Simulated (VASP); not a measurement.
These are AM05 GGA, VASP's PBE PAW potentials (set 64) (plane waves; VASP) values and carry that method's errors.

The input files of a VASP run:

### INCAR
```
SYSTEM=Ni3Si
PREC=Accurate; ENCUT=520; LREAL=.FALSE.
LASPH=.TRUE.; ICHARG=11
EDIFF=1E-7; NELM=100; ALGO=Normal
LMAXMIX=4
ISMEAR=0; SIGMA=0.05
GGA=AM
LWAVE=.FALSE.; LCHARG=.FALSE.; LORBIT=11
```

POSCAR:
```
Ni3Si
1
    3.4561088320     0.0000000000     0.0000000000
    0.0000000000     3.4561088320     0.0000000000
    0.0000000000     0.0000000000     3.4561088320
Si Ni
1 3
Direct
  0.0000000000   0.0000000000   0.0000000000
  0.0000000000   0.5000000000   0.5000000000
  0.5000000000   0.0000000000   0.5000000000
  0.5000000000   0.5000000000   0.0000000000
```

**KPOINTS**
```
k-points along high-symmetry lines
15
Line-mode
Reciprocal
  0.000000   0.000000   0.000000 ! GAMMA
  0.000000   0.500000   0.000000 ! X

  0.000000   0.500000   0.000000 ! X
  0.500000   0.500000   0.000000 ! M

  0.500000   0.500000   0.000000 ! M
  0.000000   0.000000   0.000000 ! GAMMA

  0.000000   0.000000   0.000000 ! GAMMA
  0.500000   0.500000   0.500000 ! R

  0.500000   0.500000   0.500000 ! R
  0.000000   0.500000   0.000000 ! X

  0.500000   0.500000   0.500000 ! R
  0.500000   0.500000   0.000000 ! M
```

POTCAR, in this order: Si Ni (PBE.64 set). Program: vasp_std. Read from the step before: CHGCAR.

What VASP printed:

OUTCAR:
```
 ion  position               nearest neighbor table
   1  0.000  0.000  0.000-   2 2.44   3 2.44   4 2.44   2 2.44   3 2.44   2 2.44   4 2.44   2 2.44
                             3 2.44   4 2.44   3 2.44   4 2.44
   2  0.000  0.500  0.500-   1 2.44   3 2.44   4 2.44   1 2.44   4 2.44   1 2.44   3 2.44   1 2.44
                             3 2.44   4 2.44   4 2.44   3 2.44
   3  0.500  0.000  0.500-   1 2.44   2 2.44   4 2.44   1 2.44   4 2.44   2 2.44   4 2.44   4 2.44
                             1 2.44   2 2.44   1 2.44   2 2.44
   4  0.500  0.500  0.000-   1 2.44   2 2.44   3 2.44   2 2.44   3 2.44   1 2.44   3 2.44   3 2.44
                             1 2.44   2 2.44   2 2.44   1 2.44
  LATTYP: Found a simple cubic cell.
 ALAT       =     3.4561088320
 Subroutine PRICEL returns:
 Original cell was already a primitive cell.
 Subroutine GETGRP returns: Found 48 space group operations
The static configuration has the point symmetry O_h .
The dynamic configuration has the point symmetry O_h .
 Subroutine INISYM returns: Found 48 space group operations
   k-points           NKPTS =     90   k-points in BZ     NKDIM =     90   number of bands    NBANDS=     21
   number of dos      NEDOS =    301   number of ions     NIONS =      4
   total plane-waves  NPLWV =  21952
   dimension x,y,z NGX =    28 NGY =   28 NGZ =   28
   dimension x,y,z NGXF=    56 NGYF=   56 NGZF=   56
   ions per type =               1   3
   PREC   = accura    normal or accurate (medium, high low for compatibility)
   ISTART =      0    job   : 0-new  1-cont  2-samecut
...
```

OSZICAR:
```
       N       E                     dE             d eps       ncg     rms          rms(c)
DAV:   1     0.192327462673E+03    0.19233E+03   -0.16283E+04  3796   0.223E+03
DAV:   2    -0.149892485468E+02   -0.20732E+03   -0.20017E+03  3785   0.370E+02
DAV:   3    -0.243284948233E+02   -0.93392E+01   -0.89608E+01  4100   0.105E+02
DAV:   4    -0.245086534702E+02   -0.18016E+00   -0.17974E+00  4311   0.127E+01
DAV:   5    -0.245153011966E+02   -0.66477E-02   -0.66470E-02  4746   0.224E+00
DAV:   6    -0.245156029876E+02   -0.30179E-03   -0.30179E-03  5135   0.428E-01
DAV:   7    -0.245156108649E+02   -0.78773E-05   -0.78778E-05  4970   0.551E-02
DAV:   8    -0.245156110033E+02   -0.13833E-06   -0.13684E-06  3354   0.530E-03
DAV:   9    -0.245156110084E+02   -0.51223E-08   -0.61975E-08  2835   0.150E-03
   1 F= -.24515611E+02 E0= -.24512953E+02  d E =-.531509E-02
```

File OUTCAR:
```
 val. band max:       11.1255266264   @ k =   0.1071   0.1071   0.0000

 cond. band min:      11.1425250279   @ k =   0.0714   0.5000   0.0000



 k-point     1 :       0.0000    0.0000    0.0000
  band No.  band energies     occupation
      1      -1.1034      2.00000
      2       6.0062      2.00000
      3       6.8200      2.00000
      4       6.8200      2.00000
      5       7.3819      2.00000
      6       7.3819      2.00000
      7       7.3819      2.00000
      8       9.5109      2.00000
      9       9.5109      2.00000
     10       9.5109      2.00000
     11      10.2291      2.00000
     12      10.2291      2.00000
     13      10.2291      2.00000
     14      10.5294      2.00000
     15      10.5294      2.00000
     16      10.8562      2.00000
     17      11.1972      0.06873
     18      11.1972      0.06873
     19      11.1972      0.06873
     20      16.4633      0.00000
     21      17.6746      0.00000

 k-point     2 :       0.0000    0.0357    0.0000
  band No.  band energies     occupation
      1      -1.0879      2.00000
      2       6.0112      2.00000
      3       6.7986      2.00000
      4       6.8313      2.00000
      5       7.3810      2.00000
      6       7.3810      2.00000
      7       7.3866      2.00000
      8       9.4714      2.00000
      9       9.4714      2.00000
     10       9.5057      2.00000
     11      10.1677      2.00000
     12      10.2530      2.00000
     13      10.2530      2.00000
     14      10.5298      2.00000
     15      10.5398      2.00000
     16      10.8496      2.00000
     17      11.1972      0.06866
     18      11.2262      0.00832
     19      11.2262      0.00832
     20      16.5058      0.00000
     21      17.6702      0.00000

 k-point     3 :       0.0000    0.0714    0.0000
  band No.  band energies     occupation
      1      -1.0413      2.00000
      2       6.0233      2.00000
      3       6.7350      2.00000
      4       6.8650      2.00000
...
```

The density is held fixed in this step and the k-points lie only along lines, so its total energy and stress have no physical meaning. The compound is a metal: the "val. band max" and "cond. band min" are only the sampled levels just below and above the Fermi level, not the edges of a gap.

The compound is Ni3Si in the L1_2 structure. It was relaxed first. The run is not spin-polarised, so no magnetic state was tried.
